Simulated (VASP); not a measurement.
# AlGa2P3 (an interface model) in VASP: single point with PBEsol

Aim: the single point of AlGa2P3 (an interface model) with PBEsol.

Everything below comes from runs of VASP 6.6.1. Logs are shortened: lines on timing, memory, paths and dates and some standing lists are left out, and cuts for length are marked.

## 1. The cell of the first run

The cell holds layers of an interface, 12 atoms: a = 3.846 Å, b = 5.438 Å, c = 11.576 Å, α = 90.00°, β = 90.00°, γ = 90.00°.

## 2. Single point, PBEsol, collinear spin

The input, INCAR:

```
SYSTEM = AlGa2P3
PREC = Accurate
ENCUT = 400
EDIFF = 1E-6
ISMEAR = -1
SIGMA = 0.05
LREAL = .FALSE.
LASPH = .TRUE.
NELM = 200
ALGO = Normal
ISIF = 2
LWAVE = .FALSE.
LCHARG = .FALSE.
ISPIN = 2
MAGMOM = 0.667 0.667 0.667 0.667 0.667 0.667 0.667 0.667 0.667 0.667 0.667 0.667
LORBIT = 11
GGA = PS
NBANDS = 60
GGA_COMPAT = .FALSE.
```

The input, KPOINTS:

```
regular mesh
0
G
  4 3 1
  0 0 0
```

The input, POSCAR:

```
AlGa2P3
1.0
    2.7192440000     -2.7192440000      0.0000000000
    0.0000000000      0.0000000000      5.4384880000
   -8.1853050000     -8.1853050000      0.0000000000
Al Ga P
2 4 6
Direct
    0.9894410000      0.9973680000      0.6653230000
    0.5069280000      0.4965370000      0.8292280000
    0.9880710000      0.9942000000      0.0009220000
    0.9998180000      0.9988250000      0.3358230000
    0.4978470000      0.4955900000      0.4988550000
    0.5013480000      0.4990970000      0.1670980000
    0.9999430000      0.2467800000      0.5008160000
    0.9973350000      0.2446360000      0.8333190000
    0.0013290000      0.2507920000      0.1656250000
    0.4996180000      0.7490600000      0.3321280000
    0.4967290000      0.7516280000      0.6665190000
    0.5051050000      0.7489230000      0.0007930000
```

Potentials or basis: VASP PAW PBE potentials, release 64 (Al, Ga_d, P).

Launch:

```bash
> cat potpaw_PBE.64/Al/POTCAR potpaw_PBE.64/Ga_d/POTCAR potpaw_PBE.64/P/POTCAR > POTCAR
> mpirun -np 1 vasp_std > vasp.out
```

OUTCAR:

```text
SYSTEM = AlGa2P3
   PREC = Accurate
   ENCUT = 400
   EDIFF = 1E-6
   ISMEAR = -1
   LREAL = .FALSE.
   LASPH = .TRUE.
   NELM = 200
   ISIF = 2
   ISPIN = 2
   LORBIT = 11
   GGA = PS

 ion  position               nearest neighbor table
   1  0.989  0.997  0.665-  11 2.32   7 2.34   8 2.36  11 2.36
   2  0.507  0.497  0.829-   8 2.33  11 2.34   8 2.39  12 2.41
   3  0.988  0.994  0.001-  12 2.29   9 2.36   8 2.37  12 2.39
   4  1.000  0.999  0.336-   7 2.34  10 2.35  10 2.36   9 2.40
   5  0.498  0.496  0.499-   7 2.34   7 2.36  10 2.37  11 2.39
   6  0.501  0.499  0.167-  10 2.34   9 2.35   9 2.35  12 2.36
   7  1.000  0.247  0.501-   4 2.34   1 2.34   5 2.34   5 2.36
   8  0.997  0.245  0.833-   2 2.33   1 2.36   3 2.37   2 2.39
   9  0.001  0.251  0.166-   6 2.35   6 2.35   3 2.36   4 2.40
  10  0.500  0.749  0.332-   6 2.34   4 2.35   4 2.36   5 2.37
  11  0.497  0.752  0.667-   1 2.32   2 2.34   1 2.36   5 2.39
  12  0.505  0.749  0.001-   3 2.29   6 2.36   3 2.39   2 2.41

  LATTYP: Found a simple orthorhombic cell.
 ALAT       =     3.8455917442
 B/A-ratio  =     1.4142135624
 C/A-ratio  =     3.0101399507

  Lattice vectors:

 A1 = (   2.7192440000,  -2.7192440000,   0.0000000000)
 A2 = (   0.0000000000,   0.0000000000,   5.4384880000)
 A3 = (  -8.1853050000,  -8.1853050000,   0.0000000000)

Analysis of symmetry for initial positions (statically):
=====================================================================
 Subroutine PRICEL returns:
 Original cell was already a primitive cell.

 Routine SETGRP: Setting up the symmetry group for a
 simple orthorhombic supercell.

 Subroutine GETGRP returns: Found  1 space group operations
 (whereof  1 operations were pure point group operations)
 out of a pool of  8 trial point group operations.

The static configuration has the point symmetry C_1 .

Analysis of symmetry for dynamics (positions and initial velocities):
=====================================================================
 Subroutine PRICEL returns:
 Original cell was already a primitive cell.

 Routine SETGRP: Setting up the symmetry group for a
 simple orthorhombic supercell.

 Subroutine GETGRP returns: Found  1 space group operations
 (whereof  1 operations were pure point group operations)
 out of a pool of  8 trial point group operations.

The dynamic configuration has the point symmetry C_1 .

Analysis of structural, dynamic, and magnetic symmetry:
=====================================================================
 Subroutine PRICEL returns:
 Original cell was already a primitive cell.

 Routine SETGRP: Setting up the symmetry group for a
 simple orthorhombic supercell.

 Subroutine GETGRP returns: Found  1 space group operations
 (whereof  1 operations were pure point group operations)
 out of a pool of  8 trial point group operations.

The overall configuration has the point symmetry C_1 .

 Subroutine INISYM returns: Found  1 space group operations
 (whereof  1 operations are pure point group operations),
 and found     1 'primitive' translations

----------------------------------------------------------------------------------------

                                     Primitive cell

  volume of cell :     242.0980

  direct lattice vectors                    reciprocal lattice vectors
     2.719244000 -2.719244000  0.000000000     0.183874636 -0.183874636  0.000000000
     0.000000000  0.000000000  5.438488000     0.000000000  0.000000000  0.183874636
    -8.185305000 -8.185305000  0.000000000    -0.061085079 -0.061085079  0.000000000

  length of vectors
     3.845591744  5.438488000 11.575769343     0.260038004  0.183874636  0.086387347

  position of ions in fractional coordinates (direct lattice)
     0.989441000  0.997368000  0.665323000
     0.506928000  0.496537000  0.829228000
     0.988071000  0.994200000  0.000922000
     0.999818000  0.998825000  0.335823000
     0.497847000  0.495590000  0.498855000
     0.501348000  0.499097000  0.167098000
     0.999943000  0.246780000  0.500816000
     0.997335000  0.244636000  0.833319000
     0.001329000  0.250792000  0.165625000
     0.499618000  0.749060000  0.332128000
     0.496729000  0.751628000  0.666519000
     0.505105000  0.748923000  0.000793000

  ion indices of the primitive-cell ions
   primitive index   ion index
                 1           1
                 2           2
                 3           3
                 4           4
[... 65 lines left out ...]
   NSW    =      0    number of steps for IOM
   IBRION =     -1    ionic relax: 0-MD 1-quasi-New 2-CG
   NFREE  =      0    steps in history (QN), initial steepest desc. (CG)
   ISIF   =      2    stress and relaxation
   ISYM   =      2    0-nonsym 1-usesym 2-fastsym
   POTIM  = 0.5000    time-step for ionic-motion
   TEBEG  =    0.0;   TEEND  =   0.0 temperature during run
   PSTRESS=    0.0 pullay stress
   NELECT =      88.0000    total number of electrons
   NUPDOWN=      -1.0000    fix difference up-down
   EMIN   =  10.00;   EMAX   =-10.00  energy-range for DOS
   EFERMI =   0.00;   METHOD = LEGACY
   ISMEAR =    -1;   SIGMA  =   0.05  broadening in eV -4-tet -1-fermi 0-gaus
   EFERMI_NEDOS =   21; number of points for ismear=-14 and -15
   IALGO  =     38    algorithm
   IMIX   =      4    mixing-type and parameters
     AMIX     =   0.40;   BMIX     =  1.00
     AMIX_MAG =   1.60;   BMIX_MAG =  1.00
  volume/ion in A,a.u.               =      20.17       136.15
  Fermi-wavevector in a.u.,A,eV,Ry     =   1.168347  2.207856 18.572436  1.365036
  Thomas-Fermi vector in A             =   2.304835
   LORBIT       =     11    0 simple, 1 ext, 2 COOP (PROOUT), +10 PAW based schemes
   GGA     = PS    functional components
   LHFCALC =     F    Hartree Fock is set to
   AEXX    =    0.0000 exact exchange contribution
   IVDW    =     0    specifies the selected vdW correction
   LEPSILON=     F    determine dielectric tensor
   LRPA    =     F    only Hartree local field effects (RPA)
 spin polarized calculation
  energy-cutoff  :      400.00
  volume of cell :      242.10
 maximum number of plane-waves:      4432
 NGX is ok and might be reduce to    28
   NGX = 13   NGY = 17   NGZ = 37

 number of electron      88.0000023 magnetization       0.0019998

 number of electron      88.0000023 magnetization      -0.0003557

 Free energy of the ion-electron system (eV)
  ---------------------------------------------------
  ext. energy  EPLUGINS =         0.00000000
  ---------------------------------------------------
  free energy    TOTEN  =       -60.97535630 eV

  energy without entropy =      -60.97535587  energy(sigma->0) =      -60.97535609

 E-fermi :   5.3779     XC(G=0):  -9.8131

 val. band max:        4.6860518587   @ k =   0.0000   0.0000   0.0000
 cond. band min:       6.0404946638   @ k =   0.0000   0.0000   0.0000
 fundamental gap:      1.3544428050
 Fermi energy:         5.3778566683

 spin component 1

 k-point     1 :       0.0000    0.0000    0.0000
  band No.  band energies     occupation
      1      -9.9085      1.00000
      2      -9.8623      1.00000
      3      -9.8462      1.00000
      4      -9.8293      1.00000
      5      -9.8104      1.00000
      6      -9.7866      1.00000
[... 402 lines left out ...]
     55       9.4830      0.00000
     56       9.5524      0.00000
 Fermi energy:         5.3778566683

 spin component 2

 k-point     1 :       0.0000    0.0000    0.0000
  band No.  band energies     occupation
      1      -9.9085      1.00000
      2      -9.8623      1.00000
      3      -9.8462      1.00000
      4      -9.8293      1.00000
      5      -9.8104      1.00000
      6      -9.7866      1.00000
[... 402 lines left out ...]
     55       9.4829      0.00000
     56       9.5523      0.00000
 [bands above 56 left out]

------------------------ aborting loop because EDIFF is reached ----------------------------------------

  FORCE on cell =-STRESS in cart. coord.  units (eV):
  Direction    XX          YY          ZZ          XY          YZ          ZX
  --------------------------------------------------------------------------------------
  -------------------------------------------------------------------------------------
  Total        1.5664640      1.6038139     -0.9171768      0.2773100     -0.2404346      0.5597074
  in kB       10.3666819     10.6138599     -6.0697729      1.8352066     -1.5911690      3.7040807
  external PRESSURE =       4.9702563 kB  Pullay stress =       0.0000000 kB

 VOLUME and BASIS-vectors are now :
 -----------------------------------------------------------------------------
  energy-cutoff  :      400.00
  volume of cell :      242.10
      direct lattice vectors                 reciprocal lattice vectors
     2.719244000 -2.719244000  0.000000000     0.183874636 -0.183874636  0.000000000
     0.000000000  0.000000000  5.438488000     0.000000000  0.000000000  0.183874636
    -8.185305000 -8.185305000  0.000000000    -0.061085079 -0.061085079  0.000000000

 POSITION                                       TOTAL-FORCE (eV/Angst)
 -----------------------------------------------------------------------------------
     -2.75534     -8.13640      5.42417         0.050598     -0.377677      0.102814
     -5.40902     -8.16595      2.70041        -0.602788     -0.145722      0.055470
      2.67926     -2.69435      5.40694         0.431431     -0.451503      0.250635
     -0.03006     -5.46756      5.43210         0.288364      0.286454      0.059892
     -2.72951     -5.43705      2.69526         0.047471     -0.066883      0.244029
     -0.00446     -2.73104      2.71433         0.104333      0.077612     -0.029428
     -1.38024     -6.81842      1.34211         0.030514      0.151442      0.134480
     -4.10897     -9.53297      1.33045         0.227216     -0.205032      0.022386
     -1.35208     -1.35931      1.36393        -0.210541     -0.177971     -0.201534
     -1.35999     -4.07715      4.07375        -0.187156     -0.175169     -0.043732
     -4.10493     -6.80639      4.08772         0.089003      0.456568     -0.268863
      1.36701     -1.37999      4.07301        -0.268446      0.627879     -0.326150
 -----------------------------------------------------------------------------------
    total drift:                               -0.000495     -0.000579     -0.000840

  FREE ENERGIE OF THE ION-ELECTRON SYSTEM (eV)
  ---------------------------------------------------
  free  energy   TOTEN  =       -60.9753563045 eV

  energy  without entropy=      -60.9753558713  energy(sigma->0) =      -60.97535609

 total charge

# of ion       s       p       d       tot
------------------------------------------
    1        0.394   0.400   0.000   0.793
    2        0.392   0.388   0.000   0.780
    3        0.857   0.864  10.016  11.736
    4        0.856   0.858  10.013  11.727
    5        0.855   0.849  10.012  11.716
    6        0.857   0.872  10.016  11.745
    7        1.008   1.551   0.000   2.560
    8        1.005   1.577   0.000   2.582
    9        1.011   1.517   0.000   2.528
   10        1.011   1.522   0.000   2.533
   11        1.005   1.587   0.000   2.592
   12        1.008   1.540   0.000   2.548
--------------------------------------------------
tot         10.259  13.525  40.057  63.840

 magnetization (x)

# of ion       s       p       d       tot
------------------------------------------
    1        0.000   0.000   0.000   0.000
    2        0.000   0.000   0.000   0.000
    3       -0.000   0.000   0.000   0.000
    4        0.000   0.000   0.000   0.000
    5        0.000   0.000   0.000   0.000
    6        0.000   0.000   0.000   0.000
    7        0.000  -0.000   0.000  -0.000
    8        0.000  -0.000   0.000   0.000
    9        0.000  -0.000   0.000  -0.000
   10        0.000  -0.000   0.000  -0.000
   11        0.000  -0.000   0.000   0.000
   12        0.000  -0.000   0.000  -0.000
--------------------------------------------------
tot          0.000   0.000   0.000   0.000
```

Run time: 2.2 min. Hardware: 1 thread of Intel Xeon Platinum 8559C (Emerald Rapids), shared host; peak memory 0.37 GiB.

Results:

```yaml
Free_energy: -60.9754 eV
Pressure: 0.5 GPa
Largest_force: 0.757 eV/Å
Band_gap_on_the_k_mesh: 1.35 eV
Net_moment: 0.00 μB per cell
Valence_electrons_inside_the_program's_atomic_spheres: Al 0.79, 0.78; Ga 11.74, 11.73, 11.72 (each value once); P 2.56, 2.58, 2.53, 2.59, 2.55 (each value once)
```

Forces in eV/Å, atoms in the order of the input:
```
Al   0.051 -0.378  0.103
Al  -0.603 -0.146  0.055
Ga   0.431 -0.452  0.251
Ga   0.288  0.286  0.060
Ga   0.047 -0.067  0.244
Ga   0.104  0.078 -0.029
P    0.031  0.151  0.134
P    0.227 -0.205  0.022
P   -0.211 -0.178 -0.202
P   -0.187 -0.175 -0.044
P    0.089  0.457 -0.269
P   -0.268  0.628 -0.326
```

Levels at points of the mesh, in eV from the valence-band top:
Spin up:
| k point | band 42 | band 43 | band 44 | band 45 | band 46 | band 47 |
| --- | --- | --- | --- | --- | --- | --- |
| (0.00, 0.00, 0.00) | -0.08 | -0.03 | 0.00 | 1.35 | 1.81 | 2.10 |
| (0.50, 0.00, 0.00) | -2.54 | -1.18 | -1.12 | 1.85 | 1.87 | 2.14 |
Spin down:
```csv
k point,band 41,band 42,band 43,band 44,band 45,band 46,band 47,band 48
"(0.00, 0.00, 0.00)",-0.50,-0.08,-0.03,0.00,1.35,1.81,2.10,2.44
"(0.50, 0.00, 0.00)",-2.56,-2.54,-1.18,-1.12,1.85,1.87,2.14,2.18
```

Caveat: the k points lie up to 0.54 Å⁻¹ apart; the PAW data sets were made with another functional, which shifts forces and pressure a little.
